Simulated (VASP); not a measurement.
# Cd2SeS (P4/mmm) in VASP: single point with HSE06

Aim: the single point of Cd2SeS with HSE06.

Program: VASP 6.6.1. These are calculated values, not measurements. Logs are shortened: lines on timing, memory, paths and dates and some standing lists are left out, and cuts for length are marked.

## Step 1: The cell of the first run

It takes space group P4/mmm (No. 123, tetragonal). Conventional cell: a = 3.944 Å, b = 3.944 Å, c = 5.568 Å, α = 90.00°, β = 90.00°, γ = 90.00°. Within 3.7 Å of S (site symmetry 4/mmm) lie 6 Cd at 2.78 to 2.79 Å. Cd (site symmetry 4/mmm) has 2 S at 2.78 Å and 4 Se at 2.79 Å within 3.7 Å. Within 3.7 Å of Cd (site symmetry 4/mmm) lie 2 Se at 2.78 Å and 4 S at 2.79 Å. Se (site symmetry 4/mmm) has 6 Cd at 2.78 to 2.79 Å within 3.7 Å.

## Step 2: Single point, HSE06

The input, POSCAR:

```
Cd2SeS
1.0
    3.9439015908      0.0000000000      0.0000000000
    0.0000000000      3.9439015908      0.0000000000
    0.0000000000      0.0000000000      5.5677455844
S Cd Se
1 2 1
Direct
    0.0000000000      0.0000000000      0.0000000000
    0.0000000000      0.0000000000      0.5000000000
    0.5000000000      0.5000000000      0.0000000000
    0.5000000000      0.5000000000      0.5000000000
```

The input, INCAR.step1:

```
SYSTEM = Cd2SeS
ALGO = Normal ; EDIFF = 1E-5
ENCUT = 520 ; GGA = PE
ISIF = 2 ; ISMEAR = -1
LASPH = .TRUE. ; LCHARG = .FALSE.
LREAL = .FALSE. ; LWAVE = .TRUE.
NBANDS = 26 ; NELM = 60
PREC = Accurate ; SIGMA = 0.02
```

The input, INCAR.step2:

```
SYSTEM = Cd2SeS
ALGO = Normal ; EDIFF = 1E-6
ENCUT = 520 ; GGA = PE
HFSCREEN = 0.2079 ; ISIF = 2
ISMEAR = -1 ; ISTART = 1
LASPH = .TRUE. ; LCHARG = .FALSE.
LHFCALC = .TRUE. ; LREAL = .FALSE.
LWAVE = .FALSE. ; NBANDS = 26
NELM = 60 ; PREC = Accurate
PRECFOCK = Normal ; SIGMA = 0.02
```

The input, KPOINTS:

```
k-points
0
G
  4 4 2
  0 0 0
```

Potentials or basis: VASP PAW PBE potentials, release 64 (S, Cd, Se).

Started as:

```
cat potpaw_PBE.64/S/POTCAR potpaw_PBE.64/Cd/POTCAR potpaw_PBE.64/Se/POTCAR > POTCAR
cp INCAR.step1 INCAR
mpirun -np 1 vasp_std > vasp.out
cp INCAR.step2 INCAR
mpirun -np 1 vasp_std > vasp.out
```

OUTCAR:

```text
SYSTEM = Cd2SeS
   EDIFF = 1E-6
   ENCUT = 520
   GGA = PE
   HFSCREEN = 0.2079
   ISIF = 2
   ISMEAR = -1
   ISTART = 1
   LASPH = .TRUE.
   LHFCALC = .TRUE.
   LREAL = .FALSE.
   NELM = 60
   PREC = Accurate
   PRECFOCK = Normal

 ion  position               nearest neighbor table
   1  0.000  0.000  0.000-   2 2.78   2 2.78   3 2.79   3 2.79   3 2.79   3 2.79
   2  0.000  0.000  0.500-   1 2.78   1 2.78   4 2.79   4 2.79   4 2.79   4 2.79
   3  0.500  0.500  0.000-   4 2.78   4 2.78   1 2.79   1 2.79   1 2.79   1 2.79
   4  0.500  0.500  0.500-   3 2.78   3 2.78   2 2.79   2 2.79   2 2.79   2 2.79

  LATTYP: Found a simple tetragonal cell.
 ALAT       =     3.9439015908
 C/A-ratio  =     1.4117354240

  Lattice vectors:

 A1 = (   3.9439015908,   0.0000000000,   0.0000000000)
 A2 = (   0.0000000000,   3.9439015908,   0.0000000000)
 A3 = (   0.0000000000,   0.0000000000,   5.5677455844)

Analysis of symmetry for initial positions (statically):
=====================================================================
 Subroutine PRICEL returns:
 Original cell was already a primitive cell.

 Routine SETGRP: Setting up the symmetry group for a
 simple tetragonal supercell.

 Subroutine GETGRP returns: Found 16 space group operations
 (whereof 16 operations were pure point group operations)
 out of a pool of 16 trial point group operations.

The static configuration has the point symmetry D_4h.

Analysis of symmetry for dynamics (positions and initial velocities):
=====================================================================
 Subroutine PRICEL returns:
 Original cell was already a primitive cell.

 Routine SETGRP: Setting up the symmetry group for a
 simple tetragonal supercell.

 Subroutine GETGRP returns: Found 16 space group operations
 (whereof 16 operations were pure point group operations)
 out of a pool of 16 trial point group operations.

The dynamic configuration has the point symmetry D_4h.

 Subroutine INISYM returns: Found 16 space group operations
 (whereof 16 operations are pure point group operations),
 and found     1 'primitive' translations

----------------------------------------------------------------------------------------

                                     Primitive cell

  volume of cell :      86.6027

  direct lattice vectors                    reciprocal lattice vectors
     3.943901591  0.000000000  0.000000000     0.253556022  0.000000000  0.000000000
     0.000000000  3.943901591  0.000000000     0.000000000  0.253556022  0.000000000
     0.000000000  0.000000000  5.567745584     0.000000000  0.000000000  0.179605908

  length of vectors
     3.943901591  3.943901591  5.567745584     0.253556022  0.253556022  0.179605908

  position of ions in fractional coordinates (direct lattice)
     0.000000000  0.000000000  0.000000000
     0.000000000  0.000000000  0.500000000
     0.500000000  0.500000000  0.000000000
     0.500000000  0.500000000  0.500000000

  ion indices of the primitive-cell ions
   primitive index   ion index
                 1           1
                 2           2
                 3           3
                 4           4

----------------------------------------------------------------------------------------

 KPOINTS: k-points

Automatic generation of k-mesh.
 Grid dimensions read from file:
 generate k-points for:    4    4    2

 Generating k-lattice:

  Cartesian coordinates                     Fractional coordinates (reciprocal lattice)
     0.063389006  0.000000000  0.000000000     0.250000000  0.000000000  0.000000000
     0.000000000  0.063389006  0.000000000     0.000000000  0.250000000  0.000000000
     0.000000000  0.000000000  0.089802954     0.000000000  0.000000000  0.500000000

  Length of vectors
     0.063389006  0.063389006  0.089802954

  Shift w.r.t. Gamma in fractional coordinates (k-lattice)
     0.000000000  0.000000000  0.000000000

 Subroutine IBZKPT returns following result:
 ===========================================

 Found     12 irreducible k-points:

 Following reciprocal coordinates:
            Coordinates               Weight
  0.000000  0.000000  0.000000      1.000000
  0.250000  0.000000  0.000000      4.000000
  0.500000  0.000000  0.000000      2.000000
  0.250000  0.250000  0.000000      4.000000
  0.500000  0.250000  0.000000      4.000000
  0.500000  0.500000  0.000000      1.000000
  0.000000  0.000000  0.500000      1.000000
  0.250000  0.000000  0.500000      4.000000
  0.500000  0.000000  0.500000      2.000000
  0.250000  0.250000  0.500000      4.000000
  0.500000  0.250000  0.500000      4.000000
  0.500000  0.500000  0.500000      1.000000
   k-points           NKPTS =     12   k-points in BZ     NKDIM =     32   number of bands    NBANDS=     26
   number of dos      NEDOS =    301   number of ions     NIONS =      4
   total plane-waves  NPLWV =  37800
   dimension x,y,z NGX =    30 NGY =   30 NGZ =   42
   dimension x,y,z NGXF=    60 NGYF=   60 NGZF=   84
   ions per type =               1   2   1
   NGX,Y,Z   is equivalent  to a cutoff of  12.65, 12.65, 12.54 a.u.
   NGXF,Y,Z  is equivalent  to a cutoff of  25.29, 25.29, 25.08 a.u.
 SYSTEM =  Cd2SeS
   PREC   = accura    normal or accurate (medium, high low for compatibility)
   ISTART =      1    job   : 0-new  1-cont  2-samecut
   ICHARG =      0    charge: 1-file 2-atom 10-const
   ISPIN  =      1    spin polarized calculation?
   LNONCOLLINEAR =      F non collinear calculations
   LSORBIT =      F    spin-orbit coupling
   LASPH  =      T    aspherical Exc in radial PAW
   ENCUT  =  520.0 eV  38.22 Ry    6.18 a.u.   7.33  7.33 10.35*2*pi/ulx,y,z
   NELM   =     60;   NELMIN=  2; NELMDL=  0     # of ELM steps
   EDIFF  = 0.1E-05   stopping-criterion for ELM
   LREAL  =      F    real-space projection
   EDIFFG = 0.1E-04   stopping-criterion for IOM
   NSW    =      0    number of steps for IOM
   IBRION =     -1    ionic relax: 0-MD 1-quasi-New 2-CG
   NFREE  =      0    steps in history (QN), initial steepest desc. (CG)
   ISIF   =      2    stress and relaxation
   ISYM   =      3    0-nonsym 1-usesym 2-fastsym
   POTIM  = 0.5000    time-step for ionic-motion
   TEBEG  =    0.0;   TEEND  =   0.0 temperature during run
   PSTRESS=    0.0 pullay stress
   NELECT =      36.0000    total number of electrons
   NUPDOWN=      -1.0000    fix difference up-down
   EMIN   =  10.00;   EMAX   =-10.00  energy-range for DOS
   EFERMI =   0.00;   METHOD = LEGACY
   ISMEAR =    -1;   SIGMA  =   0.02  broadening in eV -4-tet -1-fermi 0-gaus
   EFERMI_NEDOS =   21; number of points for ismear=-14 and -15
   IALGO  =     38    algorithm
   IMIX   =      1    mixing-type and parameters
     AMIX     =   0.40;   BMIX     =  1.00
     AMIX_MAG =   1.60;   BMIX_MAG =  1.00
  volume/ion in A,a.u.               =      21.65       146.11
  Fermi-wavevector in a.u.,A,eV,Ry     =   1.221795  2.308859 20.310560  1.492784
  Thomas-Fermi vector in A             =   2.356965
   LORBIT       =      0    0 simple, 1 ext, 2 COOP (PROOUT), +10 PAW based schemes
   GGA     = PE    functional components
   LHFCALC =     T    Hartree Fock is set to
   PRECFOCK=normal    Normal, Fast or Accurate (Low or Medium for compatibility)
   ENCUT4O =  -1.0   cutoff for four orbital integrals eV
   NKREDX  =     1    reduce k-point grid by
   NKREDY  =     1    reduce k-point grid by
   NKREDZ  =     1    reduce k-point grid by
   AEXX    =    0.2500 exact exchange contribution
   HFSCREEN=    0.2079 screening length (either q_TF or 0.3 A-1)
   HFSCREENC=   0.2079 screening length for correlation (either q_TF or 0.3 A-1)
   ENCUTFOCK=  -1.0 apply spherical cutoff to Coloumb kernel
   IVDW    =     0    specifies the selected vdW correction
   LEPSILON=     F    determine dielectric tensor
   LRPA    =     F    only Hartree local field effects (RPA)
 non-spin polarized calculation
  energy-cutoff  :      520.00
  volume of cell :       86.60
 maximum number of plane-waves:      2373
 NGX is ok and might be reduce to    30
  NGX = 24; NGY = 24; NGZ = 32

 number of electron      36.0000024 magnetization

 Free energy of the ion-electron system (eV)
  ---------------------------------------------------
  ext. energy  EPLUGINS =         0.00000000
  ---------------------------------------------------
  free energy    TOTEN  =       -13.77463077 eV

  energy without entropy =      -13.77463050  energy(sigma->0) =      -13.77463063

 E-fermi :   2.5785     XC(G=0):  -8.4994

 val. band max:        2.3304506806   @ k =   0.5000   0.0000   0.5000
 cond. band min:       2.8126025508   @ k =   0.5000   0.5000   0.0000
 fundamental gap:      0.4821518702
 Fermi energy:         2.5784720676

 k-point     1 :       0.0000    0.0000    0.0000
  band No.  band energies     occupation
      1     -12.0670      2.00000
      2     -11.0077      2.00000
      3      -7.0684      2.00000
      4      -6.9862      2.00000
      5      -6.9407      2.00000
      6      -6.9147      2.00000
[... 18 lines left out ...]
     25      13.3723      0.00000
     26      13.8877      0.00000

 k-point     2 :       0.2500    0.0000    0.0000
  band No.  band energies     occupation
      1     -11.7250      2.00000
      2     -10.8620      2.00000
      3      -7.1224      2.00000
      4      -7.0493      2.00000
      5      -6.9655      2.00000
      6      -6.9405      2.00000
[... 18 lines left out ...]
     25      11.9958      0.00000
     26      12.0989      0.00000

 k-point     3 :       0.5000    0.0000    0.0000
  band No.  band energies     occupation
      1     -11.2404      2.00000
      2     -10.7833      2.00000
      3      -7.2519      2.00000
      4      -7.1296      2.00000
      5      -7.0542      2.00000
      6      -6.9739      2.00000
[... 224 lines left out ...]
 k-point    11 :       0.5000    0.2500    0.5000
  band No.  band energies     occupation
      1     -11.0901      2.00000
      2     -10.6487      2.00000
      3      -7.1488      2.00000
      4      -7.1310      2.00000
      5      -6.9784      2.00000
      6      -6.9692      2.00000
[... 18 lines left out ...]
     25      11.1287      0.00000
     26      11.7231      0.00000

 k-point    12 :       0.5000    0.5000    0.5000
  band No.  band energies     occupation
      1     -11.1351      2.00000
      2     -10.7004      2.00000
      3      -7.0725      2.00000
      4      -7.0571      2.00000
      5      -6.9282      2.00000
      6      -6.9282      2.00000
[... 18 lines left out ...]
     25      11.1023      0.00000
     26      11.1023      0.00000

------------------------ aborting loop because EDIFF is reached ----------------------------------------

  FORCE on cell =-STRESS in cart. coord.  units (eV):
  Direction    XX          YY          ZZ          XY          YZ          ZX
  --------------------------------------------------------------------------------------
  -------------------------------------------------------------------------------------
  Total        0.6290526      0.6290526     -0.4168709      0.0000000     -0.0000000      0.0000000
  in kB       11.6376687     11.6376687     -7.7122427      0.0000000     -0.0000000      0.0000000
  external PRESSURE =       5.1876983 kB  Pullay stress =       0.0000000 kB

 VOLUME and BASIS-vectors are now :
 -----------------------------------------------------------------------------
  energy-cutoff  :      520.00
  volume of cell :       86.60
      direct lattice vectors                 reciprocal lattice vectors
     3.943901591  0.000000000  0.000000000     0.253556022  0.000000000  0.000000000
     0.000000000  3.943901591  0.000000000     0.000000000  0.253556022  0.000000000
     0.000000000  0.000000000  5.567745584     0.000000000  0.000000000  0.179605908

 POSITION                                       TOTAL-FORCE (eV/Angst)
 -----------------------------------------------------------------------------------
      0.00000      0.00000      0.00000         0.000000      0.000000      0.000000
      0.00000      0.00000      2.78387         0.000000      0.000000      0.000000
      1.97195      1.97195      0.00000         0.000000      0.000000      0.000000
      1.97195      1.97195      2.78387         0.000000      0.000000      0.000000
 -----------------------------------------------------------------------------------
    total drift:                               -0.000011      0.000006     -0.000019

  FREE ENERGIE OF THE ION-ELECTRON SYSTEM (eV)
  ---------------------------------------------------
  free  energy   TOTEN  =       -13.7746307679 eV

  energy  without entropy=      -13.7746304980  energy(sigma->0) =      -13.77463063
```

It took 45 min on 1 thread of AMD EPYC 7R13, shared host; peak memory 0.31 GiB.

Results:

```yaml
Free_energy: -13.7746 eV
Pressure: 0.5 GPa
Band_gap_on_the_k_mesh: 0.48 eV (least direct gap 1.46 eV)
```

Levels at points of the mesh, in eV from the valence-band top:
| k point | band 15 | band 16 | band 17 | band 18 | band 19 | band 20 | band 21 | band 22 |
| --- | --- | --- | --- | --- | --- | --- | --- | --- |
| (0.00, 0.00, 0.00) | -2.47 | -0.88 | -0.85 | -0.85 | 0.60 | 1.38 | 6.38 | 9.84 |
| (0.50, 0.00, 0.00) | -2.73 | -2.70 | -0.53 | -0.17 | 4.82 | 5.02 | 6.02 | 6.60 |
| (0.50, 0.50, 0.00) | -2.47 | -2.46 | -2.43 | -2.43 | 0.48 | 0.73 | 6.39 | 6.39 |
| (0.00, 0.00, 0.50) | -1.70 | -1.70 | -1.59 | -1.59 | 3.42 | 3.78 | 7.22 | 7.29 |
| (0.50, 0.00, 0.50) | -0.39 | -0.27 | -0.11 | 0.00 | 3.87 | 4.07 | 6.38 | 6.39 |
| (0.50, 0.50, 0.50) | -3.57 | -3.57 | -3.25 | -3.22 | 3.71 | 4.43 | 7.21 | 7.39 |

Caveat: the k points lie up to 0.56 Å⁻¹ apart; the PAW data sets were made with another functional, which shifts forces and pressure a little. A k mesh can miss the band edges.
